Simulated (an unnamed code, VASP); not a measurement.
# Cross-check of SiTe2 between VASP and the unnamed code

Aim: how closely do two programs agree when they are given the same cell, functional and k mesh? The cell is generated by rule, not measured, and may not be a known phase. The cell is taken from a series of runs on this material, whose earlier steps may have relaxed, scaled, displaced or heated it; both programs get it as it stands.

Main program and level: unnamed code; plane waves, with VASP 6.6.1 beside it; r2SCAN.

The structure was built from a prototype and need not be the compound's stable phase.

**1. Set-up**

Symmetry: Pm, No. 6, monoclinic system. The conventional cell has a = 6.484 Å, b = 4.022 Å, c = 6.484 Å, α = 90.00°, β = 90.00°, γ = 90.00°. Nearest to Si lie 6 Te at 2.66 to 2.79 Å. Nearest to Si lie 5 Te at 2.58 to 2.73 Å. Nearest to Te lie 3 Si at 2.72 to 2.79 Å. Te has 3 Si at 2.73 to 2.76 Å nearest. Nearest to Te lie 3 Si at 2.58 to 2.76 Å. Te has 2 Si at 2.66 Å nearest. Farther neighbours and most contacts between anions are not listed.

Coordinates:

```cif
data_structure
_symmetry_space_group_name_H-M 'P 1'
_symmetry_Int_Tables_number 1
_cell_length_a 6.4836
_cell_length_b 6.4836
_cell_length_c 4.0219
_cell_angle_alpha 90.000
_cell_angle_beta 90.000
_cell_angle_gamma 90.000
_cell_volume 169.07
loop_
_atom_site_label
_atom_site_type_symbol
_atom_site_fract_x
_atom_site_fract_y
_atom_site_fract_z
_atom_site_occupancy
Si1 Si 0.01017 0.98600 0.00000 1
Si2 Si 0.52301 0.47506 0.50000 1
Te3 Te 0.29391 0.30949 0.00000 1
Te4 Te 0.68990 0.70548 0.00000 1
Te5 Te 0.80645 0.19480 0.50000 1
Te6 Te 0.20243 0.79881 0.50000 1
```

**2. The unnamed code: single point, r2SCAN**

The unnamed code runs on its default PAW (the set named soft_2) files.

With cell and atoms fixed, the geometry can't cause a difference; cores, projectors, grids and the points listed under the comparison can.

File input.yaml:

```yaml
crystal:
  lattice:
    - [6.4836180842, 0.0, 0.0]
    - [0.0, 6.4836180842, 0.0]
    - [0.0, 0.0, 4.0218749053]
  atoms:
    - { symbol: Si, position: [0.0101687435, -0.0139985171, 0.0] }
    - { symbol: Si, position: [0.5230087288, 0.4750609395, 0.5] }
    - { symbol: Te, position: [0.2939142834, 0.3094896939, 0.0] }
    - { symbol: Te, position: [0.6899001434, 0.7054755539, 0.0] }
    - { symbol: Te, position: [0.8064486445, 0.1947954231, 0.5] }
    - { symbol: Te, position: [0.2024345045, 0.7988095632, 0.5] }
kpoints:
  mp_grid: { grid: [6, 6, 12] }
hamiltonian:
  xc: r2scan
scf:
  occupations: { method: methfessel_paxton, width: 0.2 }
output:
  forces: true
  stress: true
  eigenvalues: true
```

The run is started by

```sh
$ dft run input.yaml --threads 8 --pin off --max-ram 14336MiB --backend cpu --events-out ev --progress --plain --runs-dir out
```

Numbers of over 12 decimals in the logs are rounded to 6 here.

Log:

```text
Engine: dft, aarch64-unknown-linux-gnu
Pseudopotentials: kind: paw
Pseudopotential: Si, paw, valence charge 4, recommended cutoff 500 eV (meta_gga), Si.paw
Pseudopotential: Te, paw, valence charge 16, recommended cutoff 500 eV (meta_gga), Te.paw
Functional definition: r2SCAN
  parameter k0 = 0.174
  parameter k1 = 0.065
  parameter a1 = 4.9479
  exchange = r2scan_x(k0 = k0, k1 = k1, a1 = a1)
  correlation = r2scan_c
Crystal: 6 atoms, lattice volume = 169.069 Å³
Basis set: ecut = 500 eV, 4307 PW (Γ), exchange–correlation on 192×192×120 points (64 copies of the dense FFT grid, shifted against one another)
Bands: 44, of which v1, the nominal top of the filled ones, is band 36 counted from 1 (35 counted from 0)
Symmetry: 2 space group operations
Space group: Pm (ITA 6), of the structure as read, at distance tolerance 5.5e-5 Å
k-points: 140 of 432 (time reversal used)
Non-local potential: Si, projectors of the file, l = 0: 2, l = 1: 2, l = 2: 2
Non-local potential: Te, projectors of the file, l = 0: 2, l = 1: 2, l = 2: 2, l = 3: 2
PAW form: soft (Blöchl's): semilocal exchange-correlation on the pseudo side does not see the compensation charge
PAW frozen core: Si, regenerated for the run's functional (the file was generated under x = pbe(κ = 0.804, μ = 0.219515), c = pbe(β = 0.066725))
PAW frozen core: Te, regenerated for the run's functional (the file was generated under x = pbe(κ = 0.804, μ = 0.219515), c = pbe(β = 0.066725))
PAW one-centre angular grid: Si, 302 points (default); XC on 160 Gauss nodes
PAW one-centre angular grid: Te, 590 points (default); XC on 160 Gauss nodes
Initial density: superposition of atomic densities (neutral atoms: chi_scale 0, normalization atom), corrected by the library's trained network
Initial wavefunctions: pseudopotential atomic-orbital guess
Functional: x = r2scan, c = r2scan; τ floored in thin density (d = 2e-4 eV/Å³)
SCF iter   1: F=—  HF=-29255.786506 eV  |F-HF|=—  |Δ(HF+E_count)|=         —  Δρ=5.15e-3  dr2=8.81e-2  dr2_τ=8.47e-3  ethr=1.77e-3  ⟨swp⟩=7.3  Hψ=26087  notcnv=0
preconditioner: auto → Kerker (q_TF=auto, 2.366 Å⁻¹)  [metal: Δε(μ)=0.004 eV  Ē_g=8.745 eV  σ=0.200 eV  W_gap=0.02  n_scr=38 (ndim 8)  ℏωp=16.2 eV  f_vac=0.001  D(μ)=3.41/eV (n_scr^D=18)]
SCF iter   2: F=—  HF=-29255.823883 eV  |F-HF|=—  |Δ(HF+E_count)|=   3.74e-2  S|Δr|=    0.00e0  Δρ=3.12e-3  dr2=2.92e-2  dr2_τ=1.06e-4  ethr=1.22e-4  ⟨swp⟩=2.0  Hψ=8573  notcnv=0
SCF iter   3: F=—  HF=-29255.819065 eV  |F-HF|=—  |Δ(HF+E_count)|=   4.82e-3  S|Δr|=    0.00e0  Δρ=5.65e-4  dr2=5.65e-4  dr2_τ=1.38e-5  ethr=4.06e-5  ⟨swp⟩=2.0  Hψ=7472  notcnv=0
SCF iter   4: F=—  HF=-29255.819142 eV  |F-HF|=—  |Δ(HF+E_count)|=   7.70e-5  S|Δr|=    0.00e0  Δρ=2.49e-4  dr2=1.94e-4  dr2_τ=1.09e-6  ethr=7.85e-7  ⟨swp⟩=2.8  Hψ=11803  notcnv=0
SCF iter   5: F=—  HF=-29255.819159 eV  |F-HF|=—  |Δ(HF+E_count)|=   1.77e-5  S|Δr|=    0.00e0  Δρ=9.08e-5  dr2=3.90e-5  dr2_τ=2.54e-7  ethr=2.69e-7  ⟨swp⟩=2.3  Hψ=7393  notcnv=0
SCF iter   6: F=—  HF=-29255.819187 eV  |F-HF|=—  |Δ(HF+E_count)|=   2.75e-5  S|Δr|=    0.00e0  Δρ=3.24e-5  dr2=3.68e-6  dr2_τ=2.07e-8  ethr=5.42e-8  ⟨swp⟩=2.0  Hψ=8037  notcnv=0  defer=1
SCF iter   7: F=—  HF=-29255.819188 eV  |F-HF|=—  |Δ(HF+E_count)|=   7.81e-7  S|Δr|=    0.00e0  Δρ=1.06e-5  dr2=2.37e-7  dr2_τ=3.31e-9  ethr=5.11e-9  ⟨swp⟩=2.0  Hψ=8128  notcnv=0  defer=1
SCF iter   8: F=-29255.819188 eV  HF=-29255.819188 eV  |F-HF|=8.46e-9  |Δ(HF+E_count)|=   3.20e-8  S|Δr|=    0.00e0  Δρ=3.71e-6  dr2=3.16e-8  dr2_τ=3.94e-10  ethr=1.39e-10  ⟨swp⟩=11.5  Hψ=27355  notcnv=0
SCF 1 converged in 8 iterations: F = -29255.819188 eV  dr2 = 3.16e-8
  greatest PAW one-centre occupation: 0.997 electrons in one spin orbital (limit 2), on the Te atom at site 5 (counted from 0), in its partial waves of l = 2
SCF converged after 8 iterations
Stability not checked: this state was not tested for a lower state beside it, because cold or Methfessel-Paxton smearing, or corrected tetrahedra, fill the levels in a way that the test cannot read (fill_not_monotonic; see scf.lower_state_search)
Free energy (F): -29255.819188 eV
Harris-Foulkes:  -29255.819188 eV  (|F-HF|=8.46e-9)
Internal energy: -29255.817850 eV  (E = F + TS)
E sigma→0 (E₀):  -29255.818853 eV
Entropy (-TS):   -0.001337 eV (-0.223 meV/atom)
Fermi energy:    8.358709 eV
--- Per-component energies (eV) ---
  E_band       = -1083.622409
  E_kinetic    = 801.189803
  E_local      = -5259.363053  (includes V_loc(G=0)·N_el)
  E_nonlocal   = -1193.779085
  E_hartree    = 3326.343462
  E_xc         = -562.437411
  E_vxc        = -544.958261  (∫ρ·V_xc dr)
  E_paw        = -19784.233950  (= ΣΔE_a)
  E_vpaw       = -1570.742864  (= ΣTr[D̂ρ^β])
  E_aug_tail   = -0.000147  (compensation charges beyond the density's cutoff)
  E_vtau       = 31.343864  (kinetic-family band-sum trace: ∫τ·v_τ [+ j·A + Jᵃ·Aᵃ] dr)
  E_ewald      = -6584.524025
  E_core_change = 0.986556  (= ΣΔE_core)
  E_smearing   = -0.001337  (= −TS)
  E_closure    = 0.000000  (closes the sum)
  Σ components = -29255.819188   (vs F -29255.819188, Δ=0.00e0)
--- Forces (eV/Å), atoms counted from 1 ---
  atom   1  Si     0.01305712    -0.02982144     0.00000000
  atom   2  Si    -0.07720865     0.06606534     0.00000000
  atom   3  Te    -0.03164429     0.12982368     0.00000000
  atom   4  Te    -0.13472435     0.02668555     0.00000000
  atom   5  Te     0.24135372    -0.22156884     0.00000000
  atom   6  Te    -0.01080565     0.02878392     0.00000000
  max |Σ_I F_I| component: 3.18e-5 eV/Å
--- Stress (GPa, compression-positive) ---
        0.462585      -0.920895       0.000000
       -0.920895       0.428742       0.000000
        0.000000       0.000000      -0.117482
  P = ⅓ Tr σ = 0.2579 GPa (2.579 kbar)
--- Band table (eV; the first three rows and the last of 140) ---
  k-point 0: bands = [... 32 lower, 7.3635, 7.3986, 8.3521, 8.4556, 8.8776, 9.2640, 10.4854, 10.4926, ... 4 higher]
  k-point 1: bands = [... 32 lower, 6.8828, 7.7689, 8.4657, 8.5081, 9.1633, 9.2570, 10.7696, 10.8081, ... 4 higher]
  k-point 2: bands = [... 32 lower, 5.9775, 8.2454, 8.3241, 8.5035, 8.8492, 10.1838, 11.0333, 11.4095, ... 4 higher]
  k-point 139: bands = [... 32 lower, 7.1455, 7.2218, 7.6006, 7.6043, 8.1919, 8.2753, 11.6813, 11.7670, ... 4 higher]
```

Elapsed: 38 s, on 8 threads of Arm Neoverse N1, shared host; peak memory 1.5 GiB.

The run ends at a pressure of 0.26 GPa, with forces up to 0.33 eV/Å.

**3. VASP: single point, r2SCAN**

The same cell, functional, mesh and smearing now go to VASP, with its own data sets.

Lines of VASP's logs that name or quote its potential files are left out.

File INCAR:

```
SYSTEM = SiTe2
PREC = Accurate
ENCUT = 550
EDIFF = 1E-06
NELM = 120
ISMEAR = 1
SIGMA = 0.2
LREAL = .FALSE.
ALGO = Normal
METAGGA = R2SCAN
LASPH = .TRUE.
NBANDS = 22
LORBIT = 11
LWAVE = .FALSE.
LCHARG = .FALSE.
ISIF = 2
GGA_COMPAT = .FALSE.
LMIXTAU = .TRUE.
KPAR = 2
```

File POSCAR:

```
SiTe2
1.0
    6.4836180842      0.0000000000      0.0000000000
    0.0000000000      6.4836180842      0.0000000000
    0.0000000000      0.0000000000      4.0218749053
Si Te
2 4
Direct
    0.0101687435      0.9860014829      0.0000000000
    0.5230087288      0.4750609395      0.5000000000
    0.2939142834      0.3094896939      0.0000000000
    0.6899001434      0.7054755539      0.0000000000
    0.8064486445      0.1947954231      0.5000000000
    0.2024345045      0.7988095632      0.5000000000
```

File KPOINTS:

```
Automatic mesh
0
Gamma
6 6 12
0 0 0
```

PAW data sets: Si and Te (PBE family, release 64).

The run is started by

```sh
$ mpirun -np 2 vasp_std
```

Log:

```text
[banner, memory and clock lines left out]
running    2 mpi-ranks, on    1 nodes
 distrk:  each k-point on    1 cores,    2 groups
 distr:  one band on    1 cores,    1 groups

 POSCAR found type information on POSCAR SiTe
 POSCAR found :  2 types and       6 ions
|                                                                             |
|               ----> ADVICE to this user running VASP <----                  |
|                                                                             |
|     You enforced a specific xc type in the INCAR file but a different       |
|     [... a line on the potential file left out ...]
|     I HOPE YOU KNOW WHAT YOU ARE DOING!                                     |
|                                                                             |

 LDA part: xc-table for (None), standard interpolation
 POSCAR, INCAR and KPOINTS ok, starting setup
 FFT: planning ... GRIDC
 FFT: planning ... GRID_SOFT
 FFT: planning ... GRID
 WAVECAR not read
 entering main loop
       N       E                     dE             d eps       ncg     rms          rms(c)
DAV:   1     0.427090515934E+02    0.42709E+02   -0.12598E+04  6160   0.126E+03
DAV:   2    -0.111523022759E+03   -0.15423E+03   -0.14733E+03  7938   0.180E+02
DAV:   3    -0.122388926132E+03   -0.10866E+02   -0.10457E+02  7708   0.496E+01
DAV:   4    -0.122635408603E+03   -0.24648E+00   -0.24548E+00  7520   0.865E+00
DAV:   5    -0.122642897359E+03   -0.74888E-02   -0.74860E-02  8582   0.157E+00    0.111E+01
DAV:   6    -0.119033798411E+03    0.36091E+01   -0.31916E-01  6868   0.450E+00    0.799E+00
DAV:   7    -0.115482957946E+03    0.35508E+01   -0.19380E+00  7360   0.716E+00    0.419E+00
DAV:   8    -0.117115137277E+03   -0.16322E+01   -0.42029E-01  6790   0.440E+00    0.837E-01
DAV:   9    -0.117468682999E+03   -0.35355E+00   -0.11238E-01  7348   0.227E+00    0.697E-01
DAV:  10    -0.117583499720E+03   -0.11482E+00   -0.83000E-02  6586   0.241E+00    0.251E-01
DAV:  11    -0.117583998164E+03   -0.49844E-03   -0.57677E-03  7174   0.533E-01    0.240E-01
DAV:  12    -0.117584574212E+03   -0.57605E-03   -0.12470E-03  7306   0.265E-01    0.195E-01
DAV:  13    -0.117584588527E+03   -0.14314E-04   -0.13103E-04  7264   0.101E-01    0.101E-01
DAV:  14    -0.117586572687E+03   -0.19842E-02   -0.75234E-04  6496   0.224E-01    0.606E-02
DAV:  15    -0.117586582709E+03   -0.10022E-04   -0.48716E-05  7732   0.482E-02    0.387E-02
DAV:  16    -0.117586722347E+03   -0.13964E-03   -0.56656E-05  6472   0.645E-02    0.128E-02
DAV:  17    -0.117586745117E+03   -0.22770E-04   -0.91575E-06  7672   0.263E-02    0.833E-03
DAV:  18    -0.117586747521E+03   -0.24038E-05   -0.19450E-06  4082   0.118E-02    0.562E-03
DAV:  19    -0.117586749696E+03   -0.21756E-05   -0.11273E-06  3488   0.883E-03    0.408E-03
DAV:  20    -0.117586749823E+03   -0.12702E-06   -0.18285E-07  3356   0.308E-03
   1 F= -.11758675E+03 E0= -.11758631E+03  d E =-.132514E-02
```

Parts of OUTCAR (step 3):

```text
ion  position               nearest neighbor table
   1  0.010  0.986  0.000-   6 2.66   6 2.66   4 2.76   5 2.76   5 2.76   3 2.79
   2  0.523  0.475  0.500-   5 2.58   3 2.72   3 2.72   4 2.73   4 2.73   6 2.95
   3  0.294  0.309  0.000-   2 2.72   2 2.72   1 2.79   4 3.63
   4  0.690  0.705  0.000-   2 2.73   2 2.73   1 2.76   3 3.63
   5  0.806  0.195  0.500-   2 2.58   1 2.76   1 2.76   6 3.63
   6  0.202  0.799  0.500-   1 2.66   1 2.66   2 2.95   5 3.63

  LATTYP: Found a simple tetragonal cell.
 ALAT       =     6.4836180842
 C/A-ratio  =     0.6203133579

 Subroutine GETGRP returns: Found  2 space group operations
 (whereof  2 operations were pure point group operations)

The static configuration has the point symmetry C_1h.

 Found    140 irreducible k-points:

   k-points           NKPTS =    140   k-points in BZ     NKDIM =    140   number of bands    NBANDS=     22

   dimension x,y,z NGX =    50 NGY =   50 NGZ =   32
   dimension x,y,z NGXF=   100 NGYF=  100 NGZF=   64

   ENCUT  =  550.0 eV  40.42 Ry    6.36 a.u.  12.40 12.40  7.69*2*pi/ulx,y,z

   NELECT =      32.0000    total number of electrons

 k-points in reciprocal lattice and weights: Automatic mesh
   0.00000000  0.00000000  0.00000000       0.002
   0.16666667  0.00000000  0.00000000       0.005
   0.00000000  0.16666667  0.00000000       0.005
   0.33333333  0.00000000  0.00000000       0.005
   0.00000000  0.33333333  0.00000000       0.005
   0.50000000  0.00000000  0.00000000       0.002
   0.00000000  0.50000000  0.00000000       0.002
   0.16666667  0.16666667  0.00000000       0.005
  -0.16666667  0.16666667  0.00000000       0.005
[...]
-0.33333333  0.50000000  0.50000000       0.005
   0.50000000  0.50000000  0.50000000       0.002

 average (electrostatic) potential at core
       1 -87.5104       2 -87.5066       3 -93.3312       4 -93.3296       5 -93.3210
       6 -93.3110

 E-fermi :   6.0089

 k-point     1 :       0.0000    0.0000    0.0000
  band No.  band energies     occupation
    ...
     11       3.8989      2.00000
     12       4.5442      2.00000
     13       5.0146      2.00000
     14       5.0482      2.00000
     15       6.0045      1.03712
     16       6.1077      0.26669
     17       6.5239     -0.00165
     18       6.9182     -0.00000
     19       8.1306     -0.00000
     20       8.1391     -0.00000
    ...

 k-point     2 :       0.1667    0.0000    0.0000
  band No.  band energies     occupation
    ...
     12       4.2823      2.00000
     13       5.0279      2.00000
     14       5.2172      2.00000
     15       5.8056      2.05358
     16       6.0574      0.60306
     17       6.4958     -0.00309
     18       6.7021     -0.00001
     19       8.0706     -0.00000
     20       8.3951     -0.00000
     21       8.8990     -0.00000
    ...

 k-point     3 :       0.0000    0.1667    0.0000
  band No.  band energies     occupation
    ...
     12       4.2819      2.00000
     13       5.0364      2.00000
     14       5.2096      2.00000
     15       5.8229      2.03252
     16       6.0426      0.71950
     17       6.5079     -0.00237
     18       6.6905     -0.00002
     19       8.0818     -0.00000
     20       8.3822     -0.00000
     21       8.9039     -0.00000
    ...

  Total        0.5161023      0.4793451     -0.0837992     -0.9721622      0.0000000      0.0000000
  in kB        4.8908348      4.5425056     -0.7941217     -9.2126786      0.0000000      0.0000000
  external PRESSURE =       2.8797395 kB  Pullay stress =       0.0000000 kB

  energy-cutoff  :      550.00
  volume of cell :      169.07
      direct lattice vectors                 reciprocal lattice vectors
     6.483618084  0.000000000  0.000000000     0.154234871  0.000000000  0.000000000
     0.000000000  6.483618084  0.000000000     0.000000000  0.154234871  0.000000000
     0.000000000  0.000000000  4.021874905     0.000000000  0.000000000  0.248640254

 POSITION                                       TOTAL-FORCE (eV/Angst)
 -----------------------------------------------------------------------------------
      0.06593      6.39286      0.00000         0.007980     -0.023456      0.000000
      3.39099      3.08011      2.01094        -0.083129      0.072925      0.000000
      1.90563      2.00661      0.00000        -0.035349      0.125901      0.000000
      4.47305      4.57403      0.00000        -0.131858      0.029373      0.000000
      5.22871      1.26298      2.01094         0.243585     -0.223907      0.000000
      1.31251      5.17918      2.01094        -0.001228      0.019164      0.000000
 -----------------------------------------------------------------------------------
    total drift:                                0.000081     -0.000011      0.000000

  FREE ENERGIE OF THE ION-ELECTRON SYSTEM (eV)
  ---------------------------------------------------
  free  energy   TOTEN  =      -117.5867498234 eV

  energy  without entropy=     -117.5854246792  energy(sigma->0) =     -117.58630811

 total charge
# of ion       s       p       d       tot
------------------------------------------
    1        0.789   0.701   0.000   1.490
    2        0.787   0.707   0.000   1.494
    3        1.400   1.953   0.040   3.394
    4        1.400   1.956   0.040   3.396
    5        1.394   1.986   0.043   3.423
    6        1.402   1.956   0.041   3.399
--------------------------------------------------
tot          7.172   9.259   0.165  16.596

[... 3 further parts left out ...]
```

The run ends at a pressure of 0.29 GPa, with forces up to 0.33 eV/Å.

**4. Comparison**

Known differences besides the potentials themselves: VASP keeps PBE cores, the unnamed code makes them for the functional; the data sets hold 72 valence electrons in the unnamed code (on its default PAW (the set named soft_2) files) and 32 in VASP; the cutoff is 500 eV in the unnamed code and 550 eV in VASP. Total energies have different zeros and are not compared.

Compared:

| quantity | unnamed code | VASP | difference |
| --- | --- | --- | --- |
| pressure (GPa) | 0.26 | 0.29 | -0.03 |

Forces (eV/Å; atoms numbered as in POSCAR):

```
atom       unnamed x, y, z          VASP x, y, z
 Si1  0.013, -0.030, 0.000  0.008, -0.023, 0.000
 Si2  -0.077, 0.066, 0.000  -0.083, 0.073, 0.000
 Te3  -0.032, 0.130, 0.000  -0.035, 0.126, 0.000
 Te4  -0.135, 0.027, 0.000  -0.132, 0.029, 0.000
 Te5  0.241, -0.222, 0.000  0.244, -0.224, 0.000
 Te6  -0.011, 0.029, 0.000  -0.001, 0.019, 0.000
```

The forces differ by 4.6 meV/Å r.m.s., which is 5.0 % of the r.m.s. force of 0.094 eV/Å (both taken over all components).

**5. What came out**

```yaml
r_m_s_force_difference_single_point_r2scan: 4.6 meV/Å
```

In words: The r.m.s. force difference is 4.6 meV/Å (single point, r2SCAN), within the 12 meV/Å picked in this series as the mark of a large difference. The data sets hold unlike numbers of valence electrons (72 in the unnamed code and 32 in VASP), so part of the differences may come from the potentials. Such differences can come from data sets, numerical settings and the points named under the comparisons, not from the functional's error against experiment.

[Lines on the potential files, build, host, timing and source positions are cut from VASP's logs without a mark.]

[Logs are printed without paths, hosts, clocks, repeated set-up lines and the standing remarks that a program may print on its own settings, such as how far it seeks lower states.]

[Hosts, paths, dates, database ids (printed as entryN), source tags and the programs' standing remarks are cut or masked in the printed files.]

[VASP runs that did not converge can be left out without a line of their own.]
